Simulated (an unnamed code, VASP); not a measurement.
# ReS2 in two plane-wave programs, part 2 of 2

Aim: how closely do two programs agree when they are given the same cell, functional and k mesh? The structure shown is the end of the unnamed-code relaxation below.

VASP 6.6.1 and the unnamed code.

So far: The starting structure; the unnamed code: relaxation, PBEsol.

### 3. VASP: single point, PBEsol, pair 1

Level of this step: PBEsol, no spin polarisation; plane waves and PAW (Re, S) (VASP).

The same cell, functional, mesh and smearing now go to VASP, with its own data sets.

Lines of VASP's logs that name or quote its potential files are left out.

INCAR

```
SYSTEM = ReS2
PREC = Accurate
ENCUT = 520
EDIFF = 1E-06
NELM = 120
ISMEAR = 1
SIGMA = 0.2
LREAL = .FALSE.
ALGO = Normal
GGA = PS
NBANDS = 37
LASPH = .TRUE.
LORBIT = 11
LWAVE = .FALSE.
LCHARG = .FALSE.
ISIF = 2
LDIPOL = .TRUE.
IDIPOL = 3
DIPOL = 0.5 0.5 0.667
LVHAR = .TRUE.
GGA_COMPAT = .FALSE.
NELMDL = -8
KPAR = 2
```

POSCAR

```
ReS2
1.0
   -0.0000000001     -5.3485654978      0.0000000000
   -4.6319935949     -2.6742827488      0.0000000000
    0.0000000000      0.0000000000    -30.0000000000
Re S
3 6
Direct
    0.3333333333      0.6294380574      0.6666666667
    0.9627713907      0.3705619426      0.6666666667
    0.7038952759      1.0000000000      0.6666666667
    0.6666666666      0.3333333333      0.6104846089
    0.3333333333      1.0000000000      0.6203423793
    1.0000000000      0.6666666667      0.6104846089
    0.6666666666      0.3333333333      0.7228487244
    0.3333333333      1.0000000000      0.7129909540
    1.0000000000      0.6666666667      0.7228487244
```

KPOINTS

```
Automatic mesh
0
Gamma
9 9 1
0 0 0
```

Potentials, in the order of the species: Re and S (PBE family, release 64).

On the command line:

```console
$ mpirun -np 2 vasp_std
```

Numbers of over 12 decimals in the logs are rounded to 6 here.

Output:

```text
[banner, memory and clock lines left out]
running    2 mpi-ranks, on    1 nodes
 distrk:  each k-point on    1 cores,    2 groups
 distr:  one band on    1 cores,    1 groups

 POSCAR found type information on POSCAR ReS
 POSCAR found :  2 types and       9 ions
|                                                                             |
|               ----> ADVICE to this user running VASP <----                  |
|                                                                             |
|     You enforced a specific xc type in the INCAR file but a different       |
|     [... a line on the potential file left out ...]
|     I HOPE YOU KNOW WHAT YOU ARE DOING!                                     |
|                                                                             |

 LDA part: xc-table for (Slater+PW92), standard interpolation
 POSCAR, INCAR and KPOINTS ok, starting setup
 FFT: planning ... GRIDC
 FFT: planning ... GRID_SOFT
 FFT: planning ... GRID
 WAVECAR not read
 entering main loop
       N       E                     dE             d eps       ncg     rms          rms(c)
DAV:   1     0.540128120170E+03    0.54013E+03   -0.18086E+04  1349   0.115E+03
DAV:   2     0.654702962085E+02   -0.47466E+03   -0.45009E+03  1700   0.795E+02
DAV:   3    -0.609780135739E+02   -0.12645E+03   -0.12432E+03  1776   0.181E+02
DAV:   4    -0.719905421706E+02   -0.11013E+02   -0.10584E+02  1640   0.557E+01
DAV:   5    -0.730234868983E+02   -0.10329E+01   -0.94061E+00  1696   0.223E+01
DAV:   6    -0.732001342077E+02   -0.17665E+00   -0.16414E+00  1720   0.473E+00
DAV:   7    -0.732466688630E+02   -0.46535E-01   -0.42671E-01  1672   0.177E+00
DAV:   8    -0.732613291741E+02   -0.14660E-01   -0.13676E-01  1728   0.723E-01    0.652E+01
DAV:   9    -0.704390153737E+02    0.28223E+01   -0.18594E+01  1688   0.730E+01    0.227E+01
DAV:  10    -0.701796345973E+02    0.25938E+00   -0.12821E+01  1704   0.539E+01    0.191E+01
DAV:  11    -0.694467272698E+02    0.73291E+00   -0.16853E+00  1696   0.241E+01    0.291E+00
DAV:  12    -0.694368647558E+02    0.98625E-02   -0.57491E-01  1776   0.837E+00    0.948E-01
DAV:  13    -0.694301356168E+02    0.67291E-02   -0.51423E-02  1680   0.289E+00    0.530E-01
DAV:  14    -0.694292696489E+02    0.86597E-03   -0.60126E-03  1552   0.469E-01    0.153E-01
[...]
DAV:  23    -0.694293171417E+02   -0.16218E-04   -0.76497E-07   912   0.243E-02    0.384E-03
DAV:  24    -0.694293398370E+02   -0.22695E-04   -0.78689E-07   912   0.136E-02    0.726E-03
DAV:  25    -0.694293544094E+02   -0.14572E-04   -0.62051E-07   888   0.158E-02    0.414E-03
DAV:  26    -0.694293605377E+02   -0.61282E-05   -0.40363E-07   864   0.139E-02    0.548E-03
DAV:  27    -0.694293635648E+02   -0.30272E-05   -0.28988E-07   840   0.106E-02    0.392E-03
DAV:  28    -0.694293674579E+02   -0.38931E-05   -0.21322E-07   768   0.134E-02    0.360E-03
DAV:  29    -0.694293698103E+02   -0.23524E-05   -0.30938E-07   736   0.644E-03    0.355E-03
DAV:  30    -0.694293704970E+02   -0.68667E-06   -0.14695E-07   720   0.114E-02
   1 F= -.69429370E+02 E0= -.69424277E+02  d E =-.152806E-01
```

Hardware: 2 MPI ranks of Intel Xeon Platinum 8375C at 2.90GHz (Ice Lake), shared host.

Parts of OUTCAR (step 3):

```text
ion  position               nearest neighbor table
   1  0.333  0.629  0.667-   9 2.39   7 2.39   6 2.39   4 2.39   8 2.42   5 2.42   3 2.93   2 2.93
                             3 2.93   2 2.93   2 3.43   3 3.43
   2  0.963  0.371  0.667-   9 2.39   7 2.39   6 2.39   4 2.39   8 2.42   5 2.42   3 2.93   3 2.93
                             1 2.93   1 2.93   1 3.43   3 3.43
   3  0.704  0.000  0.667-   7 2.39   9 2.39   4 2.39   6 2.39   8 2.42   5 2.42   2 2.93   1 2.93
                             2 2.93   1 2.93   1 3.43   2 3.43
   4  0.667  0.333  0.610-   3 2.39   1 2.39   2 2.39
   5  0.333  0.000  0.620-   1 2.42   2 2.42   3 2.42   8 2.78
   6  0.000  0.667  0.610-   1 2.39   3 2.39   2 2.39
   7  0.667  0.333  0.723-   3 2.39   1 2.39   2 2.39
   8  0.333  0.000  0.713-   1 2.42   2 2.42   3 2.42   5 2.78
   9  0.000  0.667  0.723-   1 2.39   3 2.39   2 2.39

  LATTYP: Found a hexagonal cell.
 ALAT       =     5.3485654978
 C/A-ratio  =     5.6089805786

 Subroutine GETGRP returns: Found 12 space group operations
 (whereof  2 operations were pure point group operations)

The static configuration has the point symmetry C_1h.
 The point group associated with its full space group is D_3h.

 Found     12 irreducible k-points:

   k-points           NKPTS =     12   k-points in BZ     NKDIM =     12   number of bands    NBANDS=     37

   dimension x,y,z NGX =    40 NGY =   40 NGZ =  224
   dimension x,y,z NGXF=    80 NGYF=   80 NGZF=  448

   ENCUT  =  520.0 eV  38.22 Ry    6.18 a.u.   9.94  9.94 55.78*2*pi/ulx,y,z

   NELECT =      57.0000    total number of electrons

 k-points in reciprocal lattice and weights: Automatic mesh
   0.00000000  0.00000000  0.00000000       0.012
   0.11111111  0.00000000  0.00000000       0.074
   0.22222222  0.00000000  0.00000000       0.074
   0.33333333 -0.00000000  0.00000000       0.074
   0.44444444  0.00000000  0.00000000       0.074
   0.22222222  0.11111111  0.00000000       0.074
   0.33333333  0.11111111  0.00000000       0.148
   0.44444444  0.11111111  0.00000000       0.148
  -0.44444444  0.11111111  0.00000000       0.074
   0.44444444  0.22222222  0.00000000       0.074
  -0.44444444  0.22222222  0.00000000       0.148
  -0.33333333  0.33333333  0.00000000       0.025

 dipolmoment           0.000000      0.000000     -0.000012 electrons x Angstroem

 average (electrostatic) potential at core
       1 -50.3480       2 -50.3480       3 -50.3480       4 -94.9393       5 -95.0774
       6 -94.9393       7 -94.9393       8 -95.0774       9 -94.9393

 E-fermi :  -1.9662

 k-point     1 :       0.0000    0.0000    0.0000
  band No.  band energies     occupation
    ...
     25      -4.5490      2.00000
     26      -4.4759      2.00000
     27      -4.4759      2.00000
     28      -2.2019      2.07022
     29      -2.2019      2.07022
     30      -1.0104     -0.00000
     31      -1.0104     -0.00000
     32      -0.8611     -0.00000
     33      -0.6315     -0.00000
     34      -0.6315     -0.00000
    ...

 k-point     2 :       0.1111    0.0000    0.0000
  band No.  band energies     occupation
    ...
     25      -4.6203      2.00000
     26      -4.5883      2.00000
     27      -4.4564      2.00000
     28      -2.1520      2.03232
     29      -2.1012      1.90177
     30      -0.9800     -0.00000
     31      -0.9266     -0.00000
     32      -0.8516     -0.00000
     33      -0.7330     -0.00000
     34      -0.5341     -0.00000
    ...

 k-point     3 :       0.2222    0.0000    0.0000
  band No.  band energies     occupation
    ...
     25      -4.6969      2.00000
     26      -4.4871      2.00000
     27      -4.4533      2.00000
     28      -2.1740      2.05748
     29      -1.9355      0.74386
     30      -1.1349     -0.00000
     31      -0.9671     -0.00000
     32      -0.8095     -0.00000
     33      -0.6628     -0.00000
     34      -0.6046     -0.00000
    ...

  Total        0.6104323      0.6104323      0.6086856     -0.0000000      0.0000000      0.0000000
  in kB        1.3158961      1.3158961      1.3121306     -0.0000000      0.0000000      0.0000000
  external PRESSURE =       1.3146409 kB  Pullay stress =       0.0000000 kB

  energy-cutoff  :      520.00
  volume of cell :      743.24
      direct lattice vectors                 reciprocal lattice vectors
    -0.000000000 -5.348565498  0.000000000     0.107944882 -0.186966019  0.000000000
    -4.631993595 -2.674282749  0.000000000    -0.215889763  0.000000000  0.000000000
     0.000000000  0.000000000-30.000000000     0.000000000  0.000000000 -0.033333333

 POSITION                                       TOTAL-FORCE (eV/Angst)
 -----------------------------------------------------------------------------------
     -2.91555     -3.46615    -20.00000        -0.009712     -0.005607     -0.000000
     -1.71644     -6.14043    -20.00000         0.009712     -0.005607     -0.000000
     -0.00000     -3.76483    -20.00000         0.000000      0.011214     -0.000000
     -1.54400     -4.45714    -18.31454         0.000000      0.000000      0.089307
     -0.00000     -1.78286    -18.61027        -0.000000     -0.000000      0.036500
     -3.08800     -1.78286    -18.31454        -0.000000      0.000000      0.089307
     -1.54400     -4.45714    -21.68546         0.000000     -0.000000     -0.089307
     -0.00000     -1.78286    -21.38973         0.000000     -0.000000     -0.036500
     -3.08800     -1.78286    -21.68546        -0.000000     -0.000000     -0.089307
 -----------------------------------------------------------------------------------
    total drift:                               -0.000000      0.000002     -0.000161

  FREE ENERGIE OF THE ION-ELECTRON SYSTEM (eV)
  ---------------------------------------------------
  free  energy   TOTEN  =       -69.4293704970 eV

  energy  without entropy=      -69.4140899373  energy(sigma->0) =      -69.42427698

 vacuum level on the upper side and lower side of the slab         2.449         2.449

 total charge
# of ion       s       p       d       tot
------------------------------------------
    1        0.528   0.661   4.923   6.112
    2        0.528   0.661   4.923   6.112
    3        0.528   0.661   4.923   6.112
    4        1.362   2.305   0.000   3.667
    5        1.357   2.287   0.000   3.644
    6        1.362   2.305   0.000   3.667
    7        1.362   2.305   0.000   3.667
    8        1.357   2.287   0.000   3.644
    9        1.362   2.305   0.000   3.667
--------------------------------------------------
tot          9.744  15.778  14.769  40.290

[... 3 further parts left out ...]
```

This run has no spin polarisation, so a moment on Re, if there is one, isn't seen. Its electron count is odd, so without a moment it is a metal by construction. The data set Re keeps the semicore shell frozen, which is cheaper and a little less accurate.

### 4. Comparison

Known differences besides the potentials themselves: the unnamed code cuts the interaction across the vacuum, VASP repeats the sheet with a dipole correction (LDIPOL); the data sets hold 81 valence electrons in the unnamed code (on its PAW soft_1 files) and 57 in VASP; the cutoff is 420 eV in the unnamed code and 520 eV in VASP; the unnamed code makes its cores anew for this functional, VASP keeps those of its PBE data sets. Total energies have different zeros and are not compared.

Forces (eV/Å; atoms numbered as in POSCAR):

```csv
atom,"unnamed code x, y, z","VASP x, y, z"
Re1,"0.000, 0.000, 0.000","-0.010, -0.006, 0.000"
Re2,"0.000, 0.000, 0.000","0.010, -0.006, 0.000"
Re3,"0.000, 0.000, 0.000","0.000, 0.011, 0.000"
S4,"0.000, 0.000, 0.000","0.000, 0.000, 0.089"
S5,"0.000, 0.000, 0.000","0.000, 0.000, 0.036"
S6,"0.000, 0.000, 0.000","0.000, 0.000, 0.089"
S7,"0.000, 0.000, 0.000","0.000, 0.000, -0.089"
S8,"0.000, 0.000, 0.000","0.000, 0.000, -0.036"
S9,"0.000, 0.000, 0.000","0.000, 0.000, -0.089"
```

The forces differ by 36 meV/Å r.m.s., where the r.m.s. force is 0.000 eV/Å in the unnamed code and 0.036 eV/Å in VASP: the atoms lie near their places of rest in the unnamed code, so a percentage would say little (all taken over all components). Where the cell holds vacuum, a pressure given here is an average over it and none of the material.

### 5. Other set-ups

Further runs change the set-up of one program: the unnamed code's method, potentials or start, or VASP's data sets, cutoff or form of LDA. The table gives that difference for each run.

```csv
run,r.m.s. force difference (meV/Å)
as above,36
VASP with the data sets Re_sv_GW and S and a cutoff of 420 eV,5.9
```

### 6. The unnamed code: relaxation, PBEsol

This run makes the geometry at which the two programs are then compared. This pair takes another cell of the material, with 6 atoms against 9 for the pair before.

The structure compared here is the end of the unnamed-code relaxation.

input.yaml

```yaml
crystal:
  lattice:
    - [2.9931431357, 0.0, 0.0]
    - [0.0, 5.6254661253, 0.0]
    - [0.0, 0.0, 30.0]
  atoms:
    - { symbol: Re, position: [1.0, 0.300419664, 0.3333333333] }
    - { symbol: Re, position: [0.5, 0.8803690389, 0.3333333333] }
    - { symbol: S, position: [0.5, 0.1706286202, 0.3902559674] }
    - { symbol: S, position: [0.0, 0.655643695, 0.380025274] }
    - { symbol: S, position: [0.5, 0.1706286202, 0.2764106993] }
    - { symbol: S, position: [0.0, 0.655643695, 0.2866413927] }
  periodic: [true, true, false]
kpoints:
  mp_grid: { grid: [12, 6, 1] }
hamiltonian:
  xc: pbesol
  pseudopotentials: { kind: paw, paw: { folder: soft_1 }, xc_functional: pbe }
scf:
  occupations: { method: methfessel_paxton, width: 0.2 }
output:
  forces: true
  stress: true
  eigenvalues: true
relax:
  adjacent_minimum: "off"
  f_tol: 0.001
  max_steps: 60
  cell: { stress_2d_tol: 0.002 }
```

On the command line:

```console
$ dft run input.yaml --threads 4 --pin off --max-ram 16384MiB --backend cpu --events-out ev --progress --plain --runs-dir out
```

Output:

```text
[...]
Crystal: 6 atoms, lattice volume = 505.135 Å³
Basis set: ecut = 420 eV, 9801 PW (Γ), exchange–correlation on 48×80×432 points (8 copies of the dense FFT grid, shifted against one another)
Bands: 33, of which v1, the nominal top of the filled ones, is band 27 counted from 1 (26 counted from 0)
Symmetry: 4 space group operations
[...]
k-points: 28 of 72 (time reversal used)
[...]
cell:  # Å, volume = 504.9531 Å³
    - [2.992956, 0, 0]
    - [0, 5.623795, 0]
    - [0, 0, 30.0]
  atoms:
    - { symbol: Re, position: [1.0, 0.300373, 0.333333] }
    - { symbol: Re, position: [0.5, 0.880343, 0.333333] }
    - { symbol: S, position: [0.5, 0.170705, 0.390274] }
    - { symbol: S, position: [0, 0.655604, 0.380033] }
    - { symbol: S, position: [0.5, 0.170705, 0.276393] }
    - { symbol: S, position: [0, 0.655604, 0.286634] }
[key lines of the parts left out:]
SCF converged after 10 iterations
Free energy (F): -25018.881319 eV
Fermi energy:    -4.594776 eV
P = ½ c Tr σ = -0.0001 N/m
```

Elapsed: 79 s, on 4 threads of Arm Neoverse V1, shared host; peak memory 0.98 GiB.

### 7. VASP: single point, PBEsol, pair 2

The same cell, functional, mesh and smearing now go to VASP, with its own data sets.

INCAR, as its differences from that of step 3:

```diff
@@ -10,3 +10,3 @@
 GGA = PS
-NBANDS = 37
+NBANDS = 25
 LASPH = .TRUE.
@@ -18,3 +18,3 @@
 IDIPOL = 3
-DIPOL = 0.5 0.5 0.667
+DIPOL = 0.5 0.5 0.333
 LVHAR = .TRUE.
```

POSCAR

```
ReS2
1.0
    2.9929558351      0.0000000000      0.0000000000
    0.0000000000      5.6237949286      0.0000000000
    0.0000000000      0.0000000000     30.0000000000
Re S
2 4
Direct
    0.0000000000      0.3003725232      0.3333333333
    0.5000000000      0.8803432957      0.3333333333
    0.5000000000      0.1707047957      0.3902741026
    0.0000000000      0.6556039615      0.3800325947
    0.5000000000      0.1707047957      0.2763925639
    0.0000000000      0.6556039615      0.2866340718
```

KPOINTS

```
Automatic mesh
0
Gamma
12 6 1
0 0 0
```

On the command line:

```console
$ mpirun -np 2 vasp_std
```

Output:

```text
[banner, memory and clock lines left out]
running    2 mpi-ranks, on    1 nodes
[...]
[... a notice as in an earlier step ...]

 LDA part: xc-table for (Slater+PW92), standard interpolation
 POSCAR, INCAR and KPOINTS ok, starting setup
[...]
entering main loop
       N       E                     dE             d eps       ncg     rms          rms(c)
DAV:   1     0.303560323306E+03    0.30356E+03   -0.12603E+04  2126   0.113E+03
DAV:   2     0.145706534913E+01   -0.30210E+03   -0.28763E+03  2764   0.472E+02
DAV:   3    -0.469169818288E+02   -0.48374E+02   -0.47571E+02  2595   0.121E+02
DAV:   4    -0.490606121197E+02   -0.21436E+01   -0.21026E+01  2576   0.482E+01
[...]
DAV:  29    -0.467120826320E+02   -0.23745E-05   -0.10641E-07   936   0.486E-03    0.757E-04
DAV:  30    -0.467120837077E+02   -0.10757E-05   -0.67988E-08   936   0.895E-03    0.157E-03
DAV:  31    -0.467120843463E+02   -0.63865E-06   -0.53816E-08   832   0.407E-03
   1 F= -.46712084E+02 E0= -.46712666E+02  d E =0.174382E-02
```

From OUTCAR (step 7):

```text
  Total        0.3898501      0.4580544      0.4042754      0.0000000      0.0000000      0.0000000
  in kB        1.2369643      1.4533713      1.2827348      0.0000000      0.0000000      0.0000000
  external PRESSURE =       1.3243568 kB  Pullay stress =       0.0000000 kB

 POSITION                                       TOTAL-FORCE (eV/Angst)
 -----------------------------------------------------------------------------------
      0.00000      1.68923     10.00000         0.000000      0.032683      0.000000
      1.49648      4.95087     10.00000         0.000000     -0.014703      0.000000
      1.49648      0.96001     11.70822         0.000000      0.009908      0.096782
      0.00000      3.68698     11.40098         0.000000     -0.018898      0.047054
      1.49648      0.96001      8.29178         0.000000      0.009908     -0.096782
      0.00000      3.68698      8.59902         0.000000     -0.018898     -0.047054
 -----------------------------------------------------------------------------------
    total drift:                                0.000000      0.000002      0.000041

  FREE ENERGIE OF THE ION-ELECTRON SYSTEM (eV)
  ---------------------------------------------------
  free  energy   TOTEN  =       -46.7120843463 eV

  energy  without entropy=      -46.7138281699  energy(sigma->0) =      -46.71266562

[... 3 further parts left out ...]
[key lines of the parts left out:]
E-fermi :  -2.1681
```

This run has no spin polarisation, so a moment on Re, if there is one, isn't seen.

### 8. Comparison

What differs besides the data sets and the points named for the pairs above, as far as they apply: the data sets hold 54 valence electrons in the unnamed code (on its PAW soft_1 files) and 38 in VASP. Total energies have different zeros and are not compared.

Forces (eV/Å; atoms numbered as in POSCAR):

```csv
atom,"unnamed code x, y, z","VASP x, y, z"
Re1,"0.000, 0.000, 0.000","0.000, 0.033, 0.000"
Re2,"0.000, 0.000, 0.000","0.000, -0.015, 0.000"
S3,"0.000, 0.000, 0.000","0.000, 0.010, 0.097"
S4,"0.000, 0.000, 0.000","0.000, -0.019, 0.047"
S5,"0.000, 0.000, 0.000","0.000, 0.010, -0.097"
S6,"0.000, 0.000, 0.000","0.000, -0.019, -0.047"
```

The forces differ by 38 meV/Å r.m.s., where the r.m.s. force is 0.000 eV/Å in the unnamed code and 0.038 eV/Å in VASP: the atoms lie near their places of rest in the unnamed code, so a percentage would say little (all taken over all components). Where the cell holds vacuum, a pressure given here is an average over it and none of the material.

### 9. Outcome

```yaml
r_m_s_force_difference_single_point_pbesol_pair_1: 36 meV/Å
r_m_s_force_difference_single_point_pbesol_pair_2: 38 meV/Å
```

In words: The r.m.s. force difference is 38 meV/Å (single point, PBEsol, pair 2), beyond the 12 meV/Å picked in this series as the mark of a large difference. The data sets hold unlike numbers of valence electrons (81 in the unnamed code and 57 in VASP and 54 in the unnamed code and 38 in VASP), so part of the differences may come from the potentials. Single point, PBEsol, pair 1, VASP with the data sets Re_sv_GW and S and a cutoff of 420 eV: r.m.s. force difference goes from 36 to 5.9 meV/Å. What causes the difference of the single point, PBEsol, pair 2 pair stays open here. How closely two codes agree says nothing of how well the functional describes the real material.

[Lines on the potential files, build, host, timing and source positions are cut from VASP's logs without a mark.]

[Logs are printed without paths, hosts, clocks, repeated set-up lines and the standing remarks that a program may print on its own settings, such as how far it seeks lower states.]

[Hosts, paths, dates, database ids (printed as entryN), source tags and the programs' standing remarks are cut or masked in the printed files.]

[VASP runs that did not converge can be left out without a line of their own.]
